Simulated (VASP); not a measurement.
These are B3LYP hybrid, VASP's PBE PAW potentials (set 64) (plane waves; VASP) values and carry that method's errors.

VASP input:

File POSCAR:
```
SrTiO3
1
    3.9815640000     0.0000000000     0.0000000000
    0.0000000000     3.9815640000     0.0000000000
    0.0000000000     0.0000000000     3.9815640000
Sr Ti O
1 1 3
Direct
  0.0000000000   0.0000000000   0.0000000000
  0.5000000000   0.5000000000   0.5000000000
  0.5000000000   0.0000000000   0.5000000000
  0.0000000000   0.5000000000   0.5000000000
  0.5000000000   0.5000000000   0.0000000000
```

INCAR:
```
AEXX  =  0.2
AGGAC  =  0.81
AGGAX  =  0.72
ALDAC  =  0.19
ALGO  =  Normal
EDIFF  =  1E-6
ENCUT  =  400
GGA  =  B3
HFRCUT  =  -1
ISIF  =  2
ISMEAR  =  0
ISYM  =  3
LASPH  =  T
LCHARG  =  F
LHFCALC  =  T
LMAXMIX  =  4
LREAL  =  F
LWAVE  =  F
NELM  =  100
PREC  =  Accurate
PRECFOCK  =  Fast
SIGMA  =  0.01
SYSTEM  =  SrTiO3
```

**KPOINTS**
```
Automatic mesh
0
Gamma
2 2 2
0 0 0
```

POTCAR, in this order: Sr_sv Ti_sv O (PBE.64 set). Program: vasp_std.

At this cut-off the stress carries a Pulay error, which pulls relaxed volumes low. Gaps are read on the run's mesh, which can miss a band edge.

**Question.** What does the run give for the energy per atom (σ→0), pressure, band gap (on the k-mesh)?

**Answer.** 
```yaml
energy per atom (σ→0): -9.419 eV/atom
band gap (on the k-mesh): 3.12 eV
pressure: -10.19 GPa
```

**OSZICAR**
```
...
DAV:  14    -0.470940879016E+02   -0.25431E-04   -0.18726E-04   288   0.122E-01    0.203E-01
DAV:  15    -0.470941241065E+02   -0.36205E-04   -0.56344E-05   248   0.587E-02    0.128E-01
DAV:  16    -0.470941386921E+02   -0.14586E-04   -0.16622E-05   256   0.388E-02    0.780E-02
DAV:  17    -0.470941453454E+02   -0.66533E-05   -0.47351E-06   208   0.198E-02    0.473E-02
DAV:  18    -0.470941485916E+02   -0.32462E-05   -0.19853E-06   176   0.109E-02    0.290E-02
DAV:  19    -0.470941500806E+02   -0.14890E-05   -0.71318E-07   104   0.677E-03    0.178E-02
DAV:  20    -0.470941505537E+02   -0.47309E-06   -0.38492E-07    96   0.502E-03
   1 F= -.47094151E+02 E0= -.47094151E+02  d E =-.163014E-20
```

The structure is the cubic perovskite from a computed database's SrTiO3 entry, with its cell rescaled; the negative pressure means that the cell would shrink at these settings, but the Pulay error and the coarse k-mesh also enter its size, so it doesn't measure the stretch alone. How it stands against other phases isn't given here. The cell was not relaxed at this level. The k-mesh is coarse (spacing up to 0.79 per Å, 2π included), so the numbers may not be converged in it. The run is one of a series of settings (AEXX = 0.2, AGGAC = 0.81, AGGAX = 0.72, ALDAC = 0.19, GGA = B3, HFRCUT = -1, ISYM = 3, LHFCALC = .TRUE., PRECFOCK = Fast, KPOINTS 2×2×2 Γ-centred mesh against the base run), some of them coarse on purpose.
